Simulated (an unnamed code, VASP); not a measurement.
# Cross-check of Si27C26 (V_C) between VASP and the unnamed code

One calculation is typed for both programs; each brings its own data sets. How far apart do they land? Of the first pair: The structure shown is the start of the unnamed-code relaxation below; VASP solves that cell, so the two are compared at the walk's first step.

Main program and level: unnamed code; plane waves, with VASP 6.6.1 beside it; r2SCAN.

**1. Starting point**

The cell holds 53 atoms: 27 Si and 26 C. Its edges and angles: a = 8.964 Å, b = 8.964 Å, c = 8.964 Å, α = 60.0°, β = 60.0°, γ = 60.0°. It derives from SiC (SiC (F-43m)). Nearest the centre at fractional (0.417, 0.417, 0.417): Si23 at 1.81 Å, Si17 at 1.82 Å, Si15 at 1.82 Å, Si14 at 1.84 Å, C42 at 2.94 Å, C48 at 2.94 Å, C40 at 2.95 Å, C49 at 2.95 Å. The cell carries charge +1.

**2. The unnamed code: relaxation, r2SCAN**

The unnamed code runs on its PAW soft_1 files.

The two programs are compared at the cell with which this relaxation starts, whose forces are those of its first step.

Input file input.yaml:

```yaml
crystal:
  lattice:
    - [0.0, 6.33884207, 6.33884207]
    - [6.33884207, 0.0, 6.33884207]
    - [6.33884207, 6.33884207, 0.0]
  atoms:
    - { symbol: Si, position: [0.0, 0.0, 0.0] }
    - { symbol: C, position: [0.08333333, 0.08333333, 0.08333333] }
    - { symbol: Si, position: [0.0, 0.0, 0.33333333] }
    - { symbol: C, position: [0.08333333, 0.08333333, 0.41666667] }
    - { symbol: Si, position: [0.0, 0.0, 0.66666667] }
    - { symbol: C, position: [0.08333333, 0.08333333, 0.75] }
    - { symbol: Si, position: [0.0, 0.33333333, 0.0] }
    - { symbol: C, position: [0.08333333, 0.41666667, 0.08333333] }
    - { symbol: Si, position: [0.0, 0.33333333, 0.33333333] }
    - { symbol: C, position: [0.08333333, 0.41666667, 0.41666667] }
    - { symbol: Si, position: [0.0, 0.33333333, 0.66666667] }
    - { symbol: C, position: [0.08333333, 0.41666667, 0.75] }
    - { symbol: Si, position: [0.0, 0.66666667, 0.0] }
    - { symbol: C, position: [0.08333333, 0.75, 0.08333333] }
    - { symbol: Si, position: [0.0, 0.66666667, 0.33333333] }
    - { symbol: C, position: [0.08333333, 0.75, 0.41666667] }
    - { symbol: Si, position: [0.0, 0.66666667, 0.66666667] }
    - { symbol: C, position: [0.08333333, 0.75, 0.75] }
    - { symbol: Si, position: [0.33333333, 0.0, 0.0] }
    - { symbol: C, position: [0.41666667, 0.08333333, 0.08333333] }
    - { symbol: Si, position: [0.33333333, 0.0, 0.33333333] }
    - { symbol: C, position: [0.41666667, 0.08333333, 0.41666667] }
    - { symbol: Si, position: [0.33333333, 0.0, 0.66666667] }
    - { symbol: C, position: [0.41666667, 0.08333333, 0.75] }
    - { symbol: Si, position: [0.33333333, 0.33333333, 0.0] }
    - { symbol: C, position: [0.41666667, 0.41666667, 0.08333333] }
    - { symbol: Si, position: [0.33333333, 0.33333333, 0.33333333] }
    - { symbol: Si, position: [0.33333333, 0.33333333, 0.66666667] }
    - { symbol: C, position: [0.41666667, 0.41666667, 0.75] }
    - { symbol: Si, position: [0.33333333, 0.66666667, 0.0] }
    - { symbol: C, position: [0.41666667, 0.75, 0.08333333] }
    - { symbol: Si, position: [0.33333333, 0.66666667, 0.33333333] }
    - { symbol: C, position: [0.41666667, 0.75, 0.41666667] }
    - { symbol: Si, position: [0.33333333, 0.66666667, 0.66666667] }
    - { symbol: C, position: [0.41666667, 0.75, 0.75] }
    - { symbol: Si, position: [0.66666667, 0.0, 0.0] }
    - { symbol: C, position: [0.75, 0.08333333, 0.08333333] }
    - { symbol: Si, position: [0.66666667, 0.0, 0.33333333] }
    - { symbol: C, position: [0.75, 0.08333333, 0.41666667] }
    - { symbol: Si, position: [0.66666667, 0.0, 0.66666667] }
    - { symbol: C, position: [0.75, 0.08333333, 0.75] }
    - { symbol: Si, position: [0.66666667, 0.33333333, 0.0] }
    - { symbol: C, position: [0.75, 0.41666667, 0.08333333] }
    - { symbol: Si, position: [0.66666667, 0.33333333, 0.33333333] }
    - { symbol: C, position: [0.75, 0.41666667, 0.41666667] }
    - { symbol: Si, position: [0.66666667, 0.33333333, 0.66666667] }
    - { symbol: C, position: [0.75, 0.41666667, 0.75] }
    - { symbol: Si, position: [0.66666667, 0.66666667, 0.0] }
    - { symbol: C, position: [0.75, 0.75, 0.08333333] }
    - { symbol: Si, position: [0.66666667, 0.66666667, 0.33333333] }
    - { symbol: C, position: [0.75, 0.75, 0.41666667] }
    - { symbol: Si, position: [0.66666667, 0.66666667, 0.66666667] }
    - { symbol: C, position: [0.75, 0.75, 0.75] }
  host:
    repeats: [3, 3, 3]
    atoms:
      - { symbol: Si, position: [0.0, 0.0, 0.0] }
      - { symbol: C, position: [0.25, 0.25, 0.25] }
total_charge: 1
basis:
  ecutwfc: 500
  xc_grid: 2
hamiltonian:
  xc: r2scan
  pseudopotentials: { kind: paw, paw: { folder: soft_1 } }
kpoints:
  mp_grid: { grid: [2, 2, 2], shift: [0.5, 0.5, 0.5] }
magnetization:
  spin_polarized: true
  initial_magnetization: 1
  spin_locking: { lock_magnetization: hard }
scf:
  occupations: { method: fixed }
  max_iter: 60
output:
  forces: true
  charged_corrections:
    epsilon: 7.06
    static_epsilon: 10.43
    defect_position: [0.416667, 0.416667, 0.416667]
relax:
  f_tol: 0.02
  max_steps: 80
  random_displacement: { amplitude: 0.05, seed: 110 }
checkpoint:
  write: "../qp1_M1.relax.run"
  compress: false
  write_wavefunctions: true
  write_every: 100000
```

Started as:

```bash
$ dft run input.yaml --threads 4 --pin off --max-ram 7536MiB --backend cpu --events-out ev --progress --plain --runs-dir out
```

Numbers of over 12 decimals in the logs are rounded to 6 here.

What it wrote:

```text
Warning: This run holds its total moment fixed (magnetization.spin_locking.lock_magnetization: hard) and mixes its density by anderson or broyden (scf.mixing.algorithm, typed or taken by auto). Slabs with a fixed moment have converged under broyden above another state at the same moment, at the default mixing steps and at smaller ones, and under scf.lower_state_search: standard, light or off a state that such a mixer [...]
Engine: dft, x86_64-unknown-linux-gnu
Pseudopotentials: kind: paw
Pseudopotential: Si, paw, valence charge 4, recommended cutoff 500 eV (meta_gga), soft_1/Si.paw
Pseudopotential: C, paw, valence charge 4, recommended cutoff 500 eV (meta_gga), soft_1/C.paw
Functional definition: r2SCAN
  parameter k0 = 0.174
  parameter k1 = 0.065
  parameter a1 = 4.9479
  exchange = r2scan_x(k0 = k0, k1 = k1, a1 = a1)
  correlation = r2scan_c
Crystal: 53 atoms, lattice volume = 509.401 Å³
Basis set: ecut = 500 eV, 12939 PW (Γ), exchange–correlation on 144×144×144 points (8 copies of the dense FFT grid, shifted against one another)
Bands: 159, of which v1, the nominal top of the filled ones, is band 106 counted from 1 (105 counted from 0)
Symmetry: 1 space group operations
k-points: 4 of 8 (time reversal used)
Non-local potential: Si, projectors of the file, l = 0: 2, l = 1: 2, l = 2: 1
Non-local potential: C, projectors of the file, l = 0: 2, l = 1: 2, l = 2: 1
PAW form: soft (Blöchl's): semilocal exchange-correlation on the pseudo side does not see the compensation charge
PAW frozen core: Si, regenerated for the run's functional (the file was generated under x = pbe(κ = 0.804, μ = 0.219515), c = pbe(β = 0.066725))
PAW frozen core: C, regenerated for the run's functional (the file was generated under x = pbe(κ = 0.804, μ = 0.219515), c = pbe(β = 0.066725))
PAW one-centre angular grid: Si, 302 points (default); XC on 160 Gauss nodes
PAW one-centre angular grid: C, 302 points (default); XC on 219 of its mesh's 2255 points in the sphere
Initial density: superposition of atomic densities (chi_scale 0.1, normalization cell)
Starting moments: Σ|m| = 1 μB on 53 of 53 sites
Initial wavefunctions: pseudopotential atomic-orbital guess
Functional: x = r2scan, c = r2scan; τ floored in thin density (d = 2e-4 eV/Å³)
SCF iter   1: F=—  HF=-23860.701940 eV  |F-HF|=—  |Δ(HF+E_count)|=         —  Δρ=8.22e-2 (↑8.09e-2 ↓8.22e-2)  dr2=1.69e2  dr2_τ=4.47e0  dr2_m=5.89e-3  M=1.000 μB ∫|m|=1.000 μB  β_m=1.20  ethr=3.10e-3  ⟨swp⟩=5.0  Hψ=4484  notcnv=0  defer=398
preconditioner: auto → Resta (q_TF=auto, 2.356 Å⁻¹)  ε∞=3.8  [insulator: Δε(μ)=0.209 eV  Ē_g=14.387 eV  n_scr=112 (ndim 8)  ℏωp=23.9 eV  f_vac=0.000  ε∞_Penn≈3.8]
spin=Collinear: Resta preconditioning applied to the charge; magnetization (m = ρ↑ − ρ↓) channel mixes plain (no charge-response kernel on spin).
SCF iter   2: F=—  HF=-23827.256911 eV  |F-HF|=—  |Δ(HF+E_count)|=    3.34e1  Δρ=4.75e-2 (↑4.75e-2 ↓4.75e-2)  dr2=5.53e1  dr2_τ=2.29e-1  dr2_m=6.88e-3  M=1.000 μB ∫|m|=1.035 μB  β_m=1.20  ethr=3.10e-3  ⟨swp⟩=3.0  Hψ=2258  notcnv=0  defer=396  κ⁻¹=1.0e0(r=1)
SCF iter   3: F=—  HF=-23815.711936 eV  |F-HF|=—  |Δ(HF+E_count)|=    1.15e1  Δρ=1.69e-2 (↑1.69e-2 ↓1.68e-2)  dr2=4.15e0  dr2_τ=1.99e-2  dr2_m=1.87e-3  M=1.000 μB ∫|m|=1.136 μB  β_m=1.20  ethr=3.10e-3  ⟨swp⟩=3.6  Hψ=2204  notcnv=0  defer=402  κ⁻¹=6.1e-2(r=2)
SCF iter   4: F=—  HF=-23816.112500 eV  |F-HF|=—  |Δ(HF+E_count)|=   4.01e-1  Δρ=1.11e-2 (↑1.11e-2 ↓1.11e-2)  dr2=1.47e0  dr2_τ=8.09e-3  dr2_m=2.37e-4  M=1.000 μB ∫|m|=1.120 μB  β_m=1.20  ethr=1.97e-3  ⟨swp⟩=3.0  Hψ=1904  notcnv=0  defer=411  κ⁻¹=3.3e-3(r=3)
SCF iter   5: F=—  HF=-23816.390828 eV  |F-HF|=—  |Δ(HF+E_count)|=   2.78e-1  Δρ=1.43e-3 (↑1.41e-3 ↓1.43e-3)  dr2=4.42e-2  dr2_τ=2.48e-4  dr2_m=6.84e-4  M=1.000 μB ∫|m|=1.132 μB  β_m=1.20  ethr=6.94e-4  ⟨swp⟩=3.9  Hψ=1759  notcnv=0  defer=411  κ⁻¹=1.1e-4(r=4)
SCF iter   6: F=—  HF=-23816.395535 eV  |F-HF|=—  |Δ(HF+E_count)|=   4.71e-3  Δρ=8.39e-4 (↑8.37e-4 ↓8.39e-4)  dr2=1.19e-2  dr2_τ=7.00e-5  dr2_m=7.33e-5  M=1.000 μB ∫|m|=1.098 μB  β_m=1.20  ethr=2.10e-5  ⟨swp⟩=3.0  Hψ=1663  notcnv=0  defer=412  κ⁻¹=8.7e-5(r=5)
SCF iter   7: F=—  HF=-23816.396575 eV  |F-HF|=—  |Δ(HF+E_count)|=   1.04e-3  Δρ=3.77e-4 (↑3.77e-4 ↓3.56e-4)  dr2=1.45e-3  dr2_τ=1.36e-5  dr2_m=3.77e-5  M=1.000 μB ∫|m|=1.096 μB  β_m=1.20  ethr=5.62e-6  ⟨swp⟩=3.0  Hψ=1557  notcnv=0  defer=412  κ⁻¹=7.3e-6(r=6)
[...]
k-point 2 ↑: bands = [... 102 lower, 9.6529, 9.8547, 10.0549, 11.5092, 12.4028, 12.8755, 12.9253, 14.1705, ... 49 higher]
  k-point 3 ↓: bands = [... 102 lower, 9.6692, 9.8873, 10.0802, 12.3735, 12.6399, 13.0925, 13.1105, 14.2481, ... 49 higher]
--- Relaxed structure (19 steps of the walk, 17 accepted, 0 SCFs on fresh bases) ---
  F+E_penalty+E_count = -23818.25171439 eV   max|allowed force component| = 6.782e-3 eV/Å
  atoms:
    - { symbol: Si, position: [-0.000557043, 0.000217952, 0.000107513] }
    - { symbol: C, position: [0.083060, 0.083260, 0.083731] }
    - { symbol: Si, position: [0.000771549, 0.00060346, 0.333086] }
    - { symbol: C, position: [0.083342, 0.083043, 0.417614] }
    - { symbol: Si, position: [2.1051987091663384e-5, -0.000457465, 0.667856] }
    - { symbol: C, position: [0.083324, 0.083640, 0.750314] }
    - { symbol: Si, position: [0.000575597, 0.332489, 0.00125774] }
    - { symbol: C, position: [0.083033, 0.416939, 0.083713] }
    - { symbol: Si, position: [0.000677452, 0.332472, 0.333121] }
    - { symbol: C, position: [0.081146, 0.418914, 0.417911] }
    - { symbol: Si, position: [0.000221159, 0.332827, 0.667674] }
    - { symbol: C, position: [0.088138, 0.416111, 0.746650] }
    - { symbol: Si, position: [-0.000572678, 0.667224, 9.662987731617889e-5] }
    - { symbol: C, position: [0.082740, 0.750436, 0.083418] }
    - { symbol: Si, position: [-0.00324687, 0.668738, 0.332815] }
    - { symbol: C, position: [0.081353, 0.748868, 0.417961] }
    - { symbol: Si, position: [0.000317532, 0.666259, 0.667642] }
    - { symbol: C, position: [0.083390, 0.749746, 0.750327] }
    - { symbol: Si, position: [0.332403, 0.000601476, 0.00144721] }
    - { symbol: C, position: [0.416932, 0.083041, 0.084024] }
    - { symbol: Si, position: [0.332491, 0.000565859, 0.333190] }
    - { symbol: C, position: [0.415875, 0.089340, 0.416559] }
    - { symbol: Si, position: [0.332455, 0.000765461, 0.666824] }
    - { symbol: C, position: [0.418536, 0.081522, 0.749684] }
    - { symbol: Si, position: [0.332434, 0.332476, 0.00136497] }
    - { symbol: C, position: [0.417230, 0.418915, 0.081815] }
    - { symbol: Si, position: [0.328871, 0.341442, 0.329520] }
    - { symbol: Si, position: [0.339945, 0.329752, 0.668055] }
    - { symbol: C, position: [0.418615, 0.417309, 0.749882] }
    - { symbol: Si, position: [0.332134, 0.668742, -0.00257072] }
    - { symbol: C, position: [0.417274, 0.748875, 0.082034] }
    - { symbol: Si, position: [0.329574, 0.665450, 0.330251] }
    - { symbol: C, position: [0.415981, 0.745231, 0.416668] }
    - { symbol: Si, position: [0.332553, 0.666960, 0.666822] }
    - { symbol: C, position: [0.416589, 0.751319, 0.747952] }
    - { symbol: Si, position: [0.667189, -0.000463497, 0.000691502] }
    - { symbol: C, position: [0.749647, 0.083636, 0.083992] }
    - { symbol: Si, position: [0.666137, 0.000757873, 0.333139] }
    - { symbol: C, position: [0.748988, 0.081512, 0.419228] }
    - { symbol: Si, position: [0.668378, -0.00276394, 0.669072] }
    - { symbol: C, position: [0.750253, 0.082972, 0.750929] }
    - { symbol: Si, position: [0.666997, 0.332830, 0.000891003] }
    - { symbol: C, position: [0.745961, 0.416118, 0.088811] }
    - { symbol: Si, position: [0.667335, 0.329762, 0.340619] }
    - { symbol: C, position: [0.749174, 0.417314, 0.419303] }
    - { symbol: Si, position: [0.668393, 0.332375, 0.669082] }
    - { symbol: C, position: [0.750843, 0.417015, 0.751516] }
    - { symbol: Si, position: [0.666960, 0.666261, 0.000989075] }
    - { symbol: C, position: [0.749655, 0.749741, 0.084065] }
    - { symbol: Si, position: [0.666140, 0.666957, 0.333238] }
    - { symbol: C, position: [0.747271, 0.751307, 0.417279] }
    - { symbol: Si, position: [0.666420, 0.666836, 0.667101] }
    - { symbol: C, position: [0.750879, 0.747783, 0.751563] }
```

It took 6.1 min on 4 threads of Intel Xeon 6975P-C (Granite Rapids), shared host; peak memory 3 GiB.

The column dr2 measures how far the density is from self-consistency, as an energy; F and HF (Harris–Foulkes) agree once it is small.

**3. VASP: single point, r2SCAN, start cell, pair 1**

The same cell, functional and mesh now go to VASP, with its own data sets.

Lines of VASP's logs that name or quote its potential files are left out.

Input file INCAR:

```
SYSTEM = Si27C26
PREC = Accurate
ENCUT = 580
EDIFF = 1E-06
NELM = 200
ISMEAR = 0
SIGMA = 0.01
LREAL = Auto
ALGO = Normal
METAGGA = R2SCAN
LASPH = .TRUE.
NELECT = 211
NBANDS = 142
ISPIN = 2
MAGMOM = 0 0.01 0 0 0.01 0 0 0 0 0.01 0 0 0.01 0.03 0.04 0 0.03 0 0 0 0 0 0.04 0 0 0 0 0 -0 0 -0 0.02 0 -0 0.01 0 -0 0 0.01 0.02 0.02 0.01 0 0 0 0.01 -0 0 0.02 0 0 0 0
LORBIT = 11
LWAVE = .FALSE.
LCHARG = .FALSE.
ISIF = 2
ISYM = 0
NUPDOWN = 1
GGA_COMPAT = .FALSE.
LMIXTAU = .TRUE.
```

Input file POSCAR:

```
Si27C26
1.0
    0.0000000000      6.3388420664      6.3388420664
    6.3388420664      0.0000000000      6.3388420664
    6.3388420664      6.3388420664      0.0000000000
Si C
27 26
Direct
    0.0016023431      0.9936767631      0.0044249407
    0.9997143800      0.9991068558      0.3284162120
    0.9972886215      0.0034408493      0.6709258498
    0.0032240115      0.3290522903      0.0045867210
    0.0047926734      0.3293492689      0.3295341607
    0.9941189574      0.3375353065      0.6654365191
    0.9999350828      0.6616204436      0.0059970732
    0.0052936324      0.6664126438      0.3340871216
    0.0048014290      0.6633942692      0.6695958750
    0.3344202266      0.9935540278      0.0010785882
    0.3385725622      0.9981540793      0.3352146934
    0.3297005949      0.9958875770      0.6715676074
    0.3386933256      0.3343750290      0.9943586700
    0.3279994166      0.3388031248      0.3318796206
    0.3297364847      0.3317239139      0.6651991729
    0.3378143007      0.6630131270      0.0033577899
    0.3283886044      0.6646905627      0.3345671777
    0.3364432301      0.6665719789      0.6700576313
    0.6680199563      0.0036803252      0.9933495740
    0.6668368538      0.0053941240      0.3275835678
    0.6685640620      0.9969934572      0.6721691368
    0.6705079501      0.3281662452      0.0038161544
    0.6644103853      0.3401562111      0.3313232098
    0.6608334702      0.3385007826      0.6677959406
    0.6730508436      0.6636071629      0.0001506584
    0.6645905444      0.6704767930      0.3278899329
    0.6637100208      0.6734578580      0.6647982322
    0.0888461953      0.0777766656      0.0826665177
    0.0789313718      0.0808208336      0.4176116824
    0.0773733586      0.0839146163      0.7551279003
    0.0885328888      0.4132671192      0.0791161847
    0.0786405458      0.4147991025      0.4171910220
    0.0770102796      0.4206203550      0.7525629997
    0.0851572723      0.7457580502      0.0801849131
    0.0812610560      0.7567677108      0.4150598757
    0.0825407850      0.7563919324      0.7487905441
    0.4125157990      0.0893253837      0.0804904894
    0.4224863109      0.0794619892      0.4132981975
    0.4127867476      0.0884286111      0.7525910805
    0.4190264519      0.4182848338      0.0861464120
    0.4124366836      0.4207440369      0.7463553991
    0.4175393506      0.7449004015      0.0890880375
    0.4165629893      0.7549703794      0.4178152685
    0.4209998407      0.7435934593      0.7506845020
    0.7473378340      0.0864882725      0.0878333131
    0.7468373483      0.0837460524      0.4229540619
    0.7542217411      0.0849253688      0.7435603302
    0.7446621876      0.4192043235      0.0881514312
    0.7433719677      0.4176818845      0.4203408875
    0.7509153013      0.4221670886      0.7490884692
    0.7436694984      0.7500965397      0.0876127681
    0.7519827675      0.7440765917      0.4158589175
    0.7555352302      0.7445764464      0.7509832948
```

Input file KPOINTS:

```
Points of the shifted mesh
8
Reciprocal
 0.2500000000  0.2500000000  0.2500000000 1
 0.2500000000  0.2500000000  0.7500000000 1
 0.2500000000  0.7500000000  0.2500000000 1
 0.2500000000  0.7500000000  0.7500000000 1
 0.7500000000  0.2500000000  0.2500000000 1
 0.7500000000  0.2500000000  0.7500000000 1
 0.7500000000  0.7500000000  0.2500000000 1
 0.7500000000  0.7500000000  0.7500000000 1
```

PAW data sets: Si and C (PBE family, release 64).

Started as:

```bash
$ export OMP_NUM_THREADS=3
$ mpirun -np 1 vasp_std
```

What it wrote:

```text
[banner, memory and clock lines left out]
running    1 mpi-ranks, on    1 nodes
[...]
Offloading initialized ...    1 GPUs detected
[...]
|                                                                             |
|               ----> ADVICE to this user running VASP <----                  |
|                                                                             |
|     You enforced a specific xc type in the INCAR file but a different       |
|     [... a line on the potential file left out ...]
|     I HOPE YOU KNOW WHAT YOU ARE DOING!                                     |
|                                                                             |

 LDA part: xc-table for (None), standard interpolation
 POSCAR, INCAR and KPOINTS ok, starting setup
[...]
entering main loop
       N       E                     dE             d eps       ncg     rms          rms(c)
DAV:   1     0.605465465586E+03    0.60547E+03   -0.10815E+05  4544   0.153E+03
DAV:   2    -0.520954840678E+03   -0.11264E+04   -0.10640E+04  5584   0.260E+02
DAV:   3    -0.595776708767E+03   -0.74822E+02   -0.74017E+02  5488   0.630E+01
DAV:   4    -0.597210645977E+03   -0.14339E+01   -0.14280E+01  5472   0.969E+00
DAV:   5    -0.597243627933E+03   -0.32982E-01   -0.32939E-01  5424   0.140E+00BRMIX: very serious problems
 the old and the new charge density differ
 old charge density:   212.00000 new  211.00000
    0.524E+01
DAV:   6    -0.511812173571E+03    0.85431E+02   -0.13194E+02  5184   0.235E+01    0.299E+01
DAV:   7    -0.512320982818E+03   -0.50881E+00   -0.22024E+01  5288   0.980E+00    0.129E+01
DAV:   8    -0.512616360608E+03   -0.29538E+00   -0.79109E-01  5192   0.245E+00    0.331E+00
DAV:   9    -0.512640677740E+03   -0.24317E-01   -0.13470E-01  5128   0.104E+00    0.941E-01
[...]
DAV:  13    -0.512644009522E+03   -0.12744E-04   -0.14503E-04  5320   0.338E-02    0.302E-02
DAV:  14    -0.512644006827E+03    0.26959E-05   -0.12661E-05  5224   0.107E-02    0.111E-02
DAV:  15    -0.512644006179E+03    0.64758E-06   -0.37441E-06  4424   0.606E-03
   1 F= -.51264401E+03 E0= -.51264334E+03  d E =-.133805E-02  mag=     1.0000
```

From OUTCAR (step 3):

```text
  FREE ENERGIE OF THE ION-ELECTRON SYSTEM (eV)
  ---------------------------------------------------
  free  energy   TOTEN  =      -512.6440061789 eV

  energy  without entropy=     -512.6426681254  energy(sigma->0) =     -512.64333715

 magnetization (x)
# of ion       s       p       d       tot
------------------------------------------
    1        0.000   0.001   0.000   0.001
    2        0.005   0.005   0.000   0.010
    3        0.000   0.000   0.000   0.000
    4        0.005   0.006   0.000   0.011
    5        0.003   0.004   0.000   0.007
    6        0.001   0.000   0.000   0.001
    7        0.000   0.000   0.000   0.000
    8        0.001   0.000   0.000   0.001
    9        0.000   0.000   0.000   0.001
   10        0.006   0.007   0.000   0.014
   11        0.002   0.002   0.000   0.004
   12        0.001   0.001   0.000   0.001
   13        0.002   0.002   0.000   0.005
[...]
--------------------------------------------------
tot          0.148   0.275   0.000   0.423
```

The run ends at a pressure of 19.54 GPa, with forces up to 2.9 eV/Å.

(Continued in part 2 of 2.)

[Lines on the potential files, build, host, timing and source positions are cut from VASP's logs without a mark.]

[Logs are printed without paths, hosts, clocks, repeated set-up lines and the standing remarks that a program may print on its own settings, such as how far it seeks lower states.]

[Hosts, paths, dates, database ids (printed as entryN), source tags and the programs' standing remarks are cut or masked in the printed files.]

[VASP runs that did not converge can be left out without a line of their own.]
